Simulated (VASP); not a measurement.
VASP runs on ZnSe (space group F-43m) share one base input (PBE GGA, plane waves, VASP's PBE PAW potentials (set 64)) and change the settings named in each case.

INCAR:
```
SYSTEM = ZnSe
PREC = Accurate; ENCUT = 300; LREAL = .FALSE.
LASPH = .TRUE.
EDIFF = 1E-6; NELM = 100; ALGO = Normal
LMAXMIX = 4
ISMEAR = -1; SIGMA = 0.02
GGA = PE
ISIF = 2
LWAVE = .FALSE.; LCHARG = .FALSE.
```

**KPOINTS**
```
Automatic mesh
0
Gamma
10 10 10
0 0 0
```

File POSCAR:
```
ZnSe
1.0
  0.0000000000   2.8202650000   2.8202650000
  2.8202650000   0.0000000000   2.8202650000
  2.8202650000   2.8202650000   0.0000000000
Zn Se
1 1
Direct
  0.0000000000   0.0000000000   0.0000000000
  0.7500000000   0.7500000000   0.7500000000
```

POTCAR, in this order: Zn Se (PBE.64 set). Program: vasp_std.

```json
[
 {"change": "base run", "E(σ→0) (eV/atom)": "-3.0043", "pressure (GPa)": "3.25", "gap on the mesh (eV)": "1.34"},
 {"change": "GGA removed, POTCAR Zn Se (LDA.64 set)", "E(σ→0) (eV/atom)": "-3.6806", "pressure (GPa)": "-2.36", "gap on the mesh (eV)": "1.12"},
 {"change": "GGA_COMPAT = .FALSE., LNONCOLLINEAR = .TRUE., LSORBIT = .TRUE., MAGMOM = 0.0 0.0 0.0 0.0 0.0 0.0, program vasp_ncl", "E(σ→0) (eV/atom)": "-3.0155", "pressure (GPa)": "3.26", "gap on the mesh (eV)": "1.22"},
 {"change": "KPOINTS 6×6×6 Γ-centred mesh", "E(σ→0) (eV/atom)": "-3.0014", "pressure (GPa)": "3.28", "gap on the mesh (eV)": "1.34"},
 {"change": "LDAU = .TRUE., LDAUJ = 0 0, LDAUL = 2 -1, LDAUTYPE = 2, LDAUU = 5.0 0", "E(σ→0) (eV/atom)": "-2.8034", "pressure (GPa)": "1.90", "gap on the mesh (eV)": "1.62"}
]
```
 Energies of different potentials or functionals have different zeros. At this cut-off the stress carries a Pulay error, which pulls relaxed volumes low.

The structure comes from a computed database's ZnSe entry; how it stands against other phases isn't given here. The cell was not relaxed at this level, and it may have been scaled.
